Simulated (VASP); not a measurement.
A run of VASP 6.6.1:

Contents of INCAR:

```
SYSTEM = Au
PREC = Accurate
ENCUT = 520
EDIFF = 1E-6
ISMEAR = -1
SIGMA = 0.1
LREAL = .False.
LASPH = .True.
NELM = 80
ALGO = Normal
ISIF = 2
LWAVE = .False.
LCHARG = .True.
GGA = PE
LELF = .True.
LVHAR = .True.
NBANDS = 30
```

Contents of KPOINTS:

```
Automatic mesh
0
Gamma
  14 14 4
  0 0 0
```

POSCAR

```
Au
1.0
    2.5883295326      0.0000000000      0.0000000000
   -1.2941647663      2.2415591286      0.0000000000
    0.0000000000      0.0000000000      8.5454080208
Au
4
Direct
    0.0000000000      0.0000000000      0.0000000000
    0.0000000000      0.0000000000      0.5000000000
    0.3333333333      0.6666666667      0.2500000000
    0.6666666667      0.3333333333      0.7500000000
```

Potentials or basis: VASP PAW PBE potentials, release 64 (Au).

Launch:

```sh
$ cat potpaw_PBE.64/Au/POTCAR > POTCAR
$ mpirun -np 1 vasp_std > vasp.out
```

Hardware: 1 thread of AMD EPYC 9R45 96-Core Processor (Zen 5) (shared host).

Task: How long does it take, and how much memory?

Result: It took 46 s on 1 thread of AMD EPYC 9R45 96-Core Processor (Zen 5) (shared host), peak memory 0.19 GiB. Counts: scf iterations 12, k points 72.
